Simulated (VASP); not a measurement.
Wanted: the native input for a VASP 6.6.1 run.

```
Task                   : single point
Functional             : revPBE
Potentials or basis    : VASP PAW PBE potentials, release 64 (Cr_pv, Br)
Cutoff                 : 520 eV
k mesh                 : 6 × 6 × 6
Occupations            : fermi-dirac, width 0.1 eV
Spin                   : no spin polarisation
Dipole correction      : no
Further INCAR settings : ALGO = Normal; EDIFF = 1e-06; NBANDS = 16
```

The structure of CrBr lies in POSCAR:

```
CrBr
1.0
    0.0000000000      2.6606883400      2.6606883400
    2.6606883400      0.0000000000      2.6606883400
    2.6606883400      2.6606883400      0.0000000000
Cr Br
1 1
Direct
    0.0000000000      0.0000000000      0.0000000000
    0.5000000000      0.5000000000      0.5000000000
```

The cell was built by a generator and needn't be a form met in nature.

The input as run:

INCAR

```
SYSTEM = CrBr
  PREC = Accurate
  ENCUT = 520
  EDIFF = 1E-6
  ISMEAR = -1
  SIGMA = 0.1
  LREAL = .False.
  LASPH = .True.
  NELM = 100
  ALGO = Normal
  ISIF = 2
  LWAVE = .False.
  LCHARG = .True.
  GGA = RE
  LELF = .True.
  LVHAR = .True.
  NBANDS = 16
```

KPOINTS

```
Automatic mesh
0
Gamma
  6 6 6
  0 0 0
```

Potentials or basis: VASP PAW PBE potentials, release 64 (Cr_pv, Br).

The run is started by

```console
$ cat potpaw_PBE.64/Cr_pv/POTCAR potpaw_PBE.64/Br/POTCAR > POTCAR
$ mpirun -np 1 vasp_std > vasp.out
```

It gave:

```yaml
Pressure: -3.9 GPa
Band_gap_on_the_k_mesh: none (metal or under the smearing width)
```

Caveat: the PAW data sets were made with another functional, which shifts forces and pressure a little; an odd number of electrons without spin polarisation forces a metal; a magnetic or distorted state may lie lower; the run has no spin polarisation; semilocal functionals often make such compounds metallic where correlation or magnetic order opens a gap, which also shifts bond lengths.

Wall time 9.2 s on 1 thread of Intel(R) Xeon(R) Platinum 8488C (Sapphire Rapids), with other jobs on the host, peak memory 0.15 GiB.
